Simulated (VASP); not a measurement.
# G0W0 gap of CdS (Greenockite) against strain

Wanted: the deformation potential of the gap of CdS (Greenockite), from G0W0. The cell is of the wurtzite type, one of the forms listed for this formula, which need not be the common one. The start is a cell from a database of measured crystal structures.

Main program and level: VASP 6.6.1; PBE; plane waves and PAW (Cd, S), in the first sound run; inputs show where later runs differ.

The database entry behind the starting cell differs from later determinations by our own check (about 0.35 % long), so it need not match the best structure at ambient conditions.

## (1) Set-up

The structure is hexagonal, space group P6_3mc (No. 186). The conventional cell has a = 4.150 Å, b = 4.150 Å, c = 6.737 Å, α = 90.00°, β = 90.00°, γ = 120.00°. Cd has 4 S at 2.53 to 2.54 Å nearest. Nearest to S lie 4 Cd at 2.53 to 2.54 Å. Farther neighbours and most contacts between anions are not listed.

## (2) Relaxation

The atoms are relaxed first inside the given cell, which is kept (ISIF = 2), since band edges depend on the positions.

File INCAR:

```
SYSTEM = CdS
PREC = Accurate
ENCUT = 400
EDIFF = 1E-06
NELM = 100
ISMEAR = 0
SIGMA = 0.05
LREAL = .FALSE.
ALGO = Normal
GGA = PE
NBANDS = 24
LWAVE = .FALSE.
LCHARG = .FALSE.
KPAR = 8
IBRION = 2
NSW = 60
ISIF = 2
EDIFFG = -0.01
```

File POSCAR:

```
CdS
1.0
    4.1500000000      0.0000000000      0.0000000000
   -2.0750000000      3.5940054257      0.0000000000
    0.0000000000      0.0000000000      6.7370000000
Cd S
2 2
Direct
    0.6666666667      0.3333333333      0.5000000000
    0.3333333333      0.6666666667      0.0000000000
    0.6666666667      0.3333333333      0.8750000000
    0.3333333333      0.6666666667      0.3750000000
```

File KPOINTS:

```
Automatic mesh
0
Gamma
6 6 3
0 0 0
```

Potentials, in the order of the species: Cd and S (PBE family, release 64).

Run with:

```
mpirun -np 8 vasp_std
```

The program printed:

```text
[banner, memory and clock lines left out]
running    8 mpi-ranks, on    1 nodes
 distrk:  each k-point on    1 cores,    8 groups
 distr:  one band on    1 cores,    1 groups

 POSCAR found type information on POSCAR CdS
 POSCAR found :  2 types and       4 ions
|                                                                             |
|           W    W    AA    RRRRR   N    N  II  N    N   GGGG   !!!           |
|           W    W   A  A   R    R  NN   N  II  NN   N  G    G  !!!           |
|           W    W  A    A  R    R  N N  N  II  N N  N  G       !!!           |
|           W WW W  AAAAAA  RRRRR   N  N N  II  N  N N  G  GGG   !            |
|           WW  WW  A    A  R   R   N   NN  II  N   NN  G    G                |
|           W    W  A    A  R    R  N    N  II  N    N   GGGG   !!!           |
|                                                                             |
|     For optimal performance we recommend to set                             |
|       NCORE = 2 up to number-of-cores-per-socket                            |
|     NCORE specifies how many cores store one orbital (NPAR=cpu/NCORE).      |
|     This setting can greatly improve the performance of VASP for DFT.       |
|     The default, NCORE=1 might be grossly inefficient on modern             |
|     multi-core architectures or massively parallel machines. Do your        |
|     Unfortunately you need to use the default for GW and RPA                |
|     calculations (for HF NCORE is supported but not extensively tested      |
|     yet).                                                                   |
|                                                                             |

 LDA part: xc-table for (Slater+PW92), standard interpolation
 POSCAR, INCAR and KPOINTS ok, starting setup
 FFT: planning ... GRIDC
 FFT: planning ... GRID_SOFT
 FFT: planning ... GRID
 WAVECAR not read
 entering main loop
       N       E                     dE             d eps       ncg     rms          rms(c)
DAV:   1     0.213462174611E+03    0.21346E+03   -0.15264E+04   672   0.112E+03
DAV:   2    -0.302904191102E+01   -0.21649E+03   -0.21062E+03   768   0.307E+02
DAV:   3    -0.132555419498E+02   -0.10227E+02   -0.10197E+02   800   0.703E+01
DAV:   4    -0.133498266474E+02   -0.94285E-01   -0.94255E-01   848   0.647E+00
DAV:   5    -0.133515543343E+02   -0.17277E-02   -0.17276E-02   832   0.838E-01    0.112E+01
DAV:   6    -0.122811654006E+02    0.10704E+01   -0.22323E+00   904   0.153E+01    0.887E+00
DAV:   7    -0.122628803599E+02    0.18285E-01   -0.81487E-01   776   0.496E+00    0.398E+00
DAV:   8    -0.122590168949E+02    0.38635E-02   -0.10709E-01   832   0.333E+00    0.548E-01
DAV:   9    -0.122574497629E+02    0.15671E-02   -0.18701E-02   848   0.173E+00    0.164E-01
DAV:  10    -0.122576279489E+02   -0.17819E-03   -0.14772E-03   824   0.400E-01    0.117E-01
DAV:  11    -0.122577248408E+02   -0.96892E-04   -0.20565E-04   840   0.101E-01    0.106E-01
DAV:  12    -0.122577680169E+02   -0.43176E-04   -0.15295E-04   744   0.671E-02    0.218E-02
DAV:  13    -0.122577729981E+02   -0.49813E-05   -0.15980E-05   840   0.293E-02    0.741E-03
DAV:  14    -0.122577735292E+02   -0.53105E-06   -0.33146E-06   616   0.180E-02
   1 F= -.12257774E+02 E0= -.12257774E+02  d E =-.122578E+02
 curvature:   0.00 expect dE= 0.000E+00 dE for cont linesearch  0.000E+00
 trial: gam= 0.00000 g(F)=  0.923E-03 g(S)=  0.000E+00 ort = 0.000E+00 (trialstep = 0.100E+01)
 search vector abs. value=  0.923E-03
 bond charge predicted
       N       E                     dE             d eps       ncg     rms          rms(c)
DAV:   1    -0.122582001802E+02   -0.42718E-03   -0.25155E-01   672   0.299E+00    0.149E-01
DAV:   2    -0.122584713319E+02   -0.27115E-03   -0.30669E-03   832   0.346E-01    0.465E-02
DAV:   3    -0.122584658928E+02    0.54390E-05   -0.27321E-05   792   0.366E-02    0.329E-02
DAV:   4    -0.122584637622E+02    0.21306E-05   -0.17588E-05   840   0.199E-02    0.692E-03
DAV:   5    -0.122584638581E+02   -0.95841E-07   -0.30190E-06   696   0.893E-03
   2 F= -.12258464E+02 E0= -.12258464E+02  d E =-.690329E-03
 trial-energy change:   -0.000690  1 .order   -0.000694   -0.000923   -0.000465
 step:   2.0137(harm=  2.0137)  dis= 0.00672  next Energy=   -12.258703 (dE=-0.929E-03)
 bond charge predicted
       N       E                     dE             d eps       ncg     rms          rms(c)
DAV:   1    -0.122584340815E+02    0.29681E-04   -0.25849E-01   672   0.303E+00    0.153E-01
DAV:   2    -0.122587125705E+02   -0.27849E-03   -0.31577E-03   824   0.351E-01    0.459E-02
DAV:   3    -0.122587071602E+02    0.54104E-05   -0.28135E-05   784   0.372E-02    0.324E-02
DAV:   4    -0.122587051495E+02    0.20107E-05   -0.17470E-05   848   0.198E-02    0.688E-03
DAV:   5    -0.122587052597E+02   -0.11022E-06   -0.29717E-06   704   0.888E-03
   3 F= -.12258705E+02 E0= -.12258705E+02  d E =-.931731E-03
 curvature:  -1.01 expect dE=-0.279E-06 dE for cont linesearch -0.279E-06
 trial: gam=-0.01703 g(F)=  0.277E-06 g(S)=  0.000E+00 ort = 0.160E-04 (trialstep = 0.120E+01)
 search vector abs. value=  0.183E-09
 reached required accuracy - stopping structural energy minimisation
```

Wall time 11 s (8 MPI ranks of AMD EPYC 7R43, shared host); peak memory 1.4 GiB.

Lines that name or quote the potential files are left out of all logs, and their timing lines are given in words.

Parts of OUTCAR (step 2):

```text
ion  position               nearest neighbor table
   1  0.667  0.333  0.500-   3 2.53   4 2.54   4 2.54   4 2.54
   2  0.333  0.667  0.000-   4 2.53   3 2.54   3 2.54   3 2.54
   3  0.667  0.333  0.875-   1 2.53   2 2.54   2 2.54   2 2.54
   4  0.333  0.667  0.375-   2 2.53   1 2.54   1 2.54   1 2.54

  LATTYP: Found a hexagonal cell.
 ALAT       =     4.1500000000
 C/A-ratio  =     1.6233734940

 Subroutine GETGRP returns: Found 12 space group operations
 (whereof  6 operations were pure point group operations)

The static configuration has the point symmetry C_3v.
 The point group associated with its full space group is C_6v.

 Found     14 irreducible k-points:

   k-points           NKPTS =     14   k-points in BZ     NKDIM =     14   number of bands    NBANDS=     24

   dimension x,y,z NGX =    28 NGY =   28 NGZ =   48
   dimension x,y,z NGXF=    56 NGYF=   56 NGZF=   96

   ENCUT  =  400.0 eV  29.40 Ry    5.42 a.u.   6.77  6.77 10.99*2*pi/ulx,y,z

   NELECT =      36.0000    total number of electrons

 k-points in reciprocal lattice and weights: Automatic mesh
   0.00000000  0.00000000  0.00000000       0.009
   0.16666667  0.00000000  0.00000000       0.056
   0.33333333 -0.00000000  0.00000000       0.056
   0.50000000 -0.00000000  0.00000000       0.028
   0.16666667  0.16666667  0.00000000       0.056
   0.33333333  0.16666667  0.00000000       0.111
   0.33333333  0.33333333  0.00000000       0.019
   0.00000000  0.00000000  0.33333333       0.019
   0.16666667  0.00000000  0.33333333       0.111
[...]
0.33333333  0.16666667  0.33333333       0.222
   0.33333333  0.33333333  0.33333333       0.037

 average (electrostatic) potential at core
       1 -39.3608       2 -39.3608       3 -89.2379       4 -89.2379

 E-fermi :   1.4435

 k-point     1 :       0.0000    0.0000    0.0000
  band No.  band energies     occupation
    ...
     14       0.4601      2.00000
     15       0.4601      2.00000
     16       1.1700      2.00000
     17       1.2063      2.00000
     18       1.2063      2.00000
     19       2.4058      0.00000
     20       3.9762      0.00000
     21       7.6775      0.00000
     22       7.6775      0.00000
     23       8.0127      0.00000
    ...

 k-point     2 :       0.1667    0.0000    0.0000
  band No.  band energies     occupation
    ...
     14      -0.4997      2.00000
     15       0.0105      2.00000
     16       0.1471      2.00000
     17       0.9718      2.00000
     18       1.0199      2.00000
     19       3.5469      0.00000
     20       4.8367      0.00000
     21       6.9755      0.00000
     22       8.0224      0.00000
     23       8.0461      0.00000
    ...

 k-point     3 :       0.3333   -0.0000    0.0000
  band No.  band energies     occupation
    ...
     14      -1.7189      2.00000
     15      -1.3011      2.00000
     16      -0.3953      2.00000
     17       0.4056      2.00000
     18       0.6459      2.00000
     19       4.6305      0.00000
     20       5.1969      0.00000
     21       6.5909      0.00000
     22       7.4193      0.00000
     23       8.3037      0.00000
    ...

  Total        1.2356792      1.2356792      1.3198534      0.0000000     -0.0000000      0.0000000
  in kB       19.7025725     19.7025725     21.0447076      0.0000000     -0.0000000      0.0000000
  external PRESSURE =      20.1499508 kB  Pullay stress =       0.0000000 kB

  energy-cutoff  :      400.00
  volume of cell :      100.48
      direct lattice vectors                 reciprocal lattice vectors
     4.150000000  0.000000000  0.000000000     0.240963855  0.139120547  0.000000000
    -2.075000000  3.594005426  0.000000000     0.000000000  0.278241094  0.000000000
     0.000000000  0.000000000  6.737000000     0.000000000  0.000000000  0.148434021

 POSITION                                       TOTAL-FORCE (eV/Angst)
 -----------------------------------------------------------------------------------
      2.07500      1.19800      3.36178        -0.000000     -0.000000     -0.001199
     -0.00000      2.39600      6.73028        -0.000000      0.000000     -0.001199
      2.07500      1.19800      5.90159         0.000000     -0.000000      0.001199
     -0.00000      2.39600      2.53309         0.000000     -0.000000      0.001199
 -----------------------------------------------------------------------------------
    total drift:                               -0.000000      0.000000     -0.000705

  FREE ENERGIE OF THE ION-ELECTRON SYSTEM (eV)
  ---------------------------------------------------
  free  energy   TOTEN  =       -12.2587052597 eV

  energy  without entropy=      -12.2587052597  energy(sigma->0) =      -12.25870526

 reached required accuracy - stopping structural energy minimisation

[... 3 further parts left out ...]
```

CONTCAR:

```
CdS
   1.00000000000000
     4.1500000000000004    0.0000000000000000    0.0000000000000000
    -2.0750000000000002    3.5940054256999998    0.0000000000000000
     0.0000000000000000    0.0000000000000000    6.7370000000000001
  Cd              S
     2     2
Direct
     0.6666666667000030    0.3333333332999970    0.4990026893054094
     0.3333333332999970    0.6666666667000030    0.9990026893054095
     0.6666666667000030    0.3333333332999970    0.8759973106945905
     0.3333333332999970    0.6666666667000030    0.3759973106945906
```

The run keeps the 12 symmetry operations of its start, so it cannot find a distortion of lower symmetry.

Relaxation path:

```tsv
step	energy less that of the first step (eV)	largest force (eV/Å)
1	0.0000	0.0692
2	-0.0007	0.0348
3	-0.0009	0.0012
```

Final coordinates:

```
Cd S
1.0
     4.15000    0.00000    0.00000
    -2.07500    3.59401    0.00000
     0.00000    0.00000    6.73700
Cd S
2 2
Direct
  0.66667 0.33333 0.49900
  0.33333 0.66667 0.99900
  0.66667 0.33333 0.87600
  0.33333 0.66667 0.37600
```

Numbers from this step:

```
free energy (TOTEN) : -12.26 eV
Fermi energy        : 1.444 eV
pressure            : 2.015 GPa
```

At PBE, with these data sets, the largest force is down to 0.0012 eV/Å.

(Part 1 of 5 ends here.)

[Lines on the potential files, build, host, timing and source positions are cut from VASP's logs without a mark.]

[Logs are printed without paths, hosts, clocks, repeated set-up lines and the standing remarks that a program may print on its own settings, such as how far it seeks lower states.]

[Hosts, paths, dates, database ids (printed as entryN), source tags and the programs' standing remarks are cut or masked in the printed files.]

[Pressures printed for these runs are not shown converged in the cutoff: they can be off by several GPa and have the wrong sign.]

[In band tables of VASP the shares of atoms and orbitals are scaled to a sum of 1 inside the atoms' spheres.]
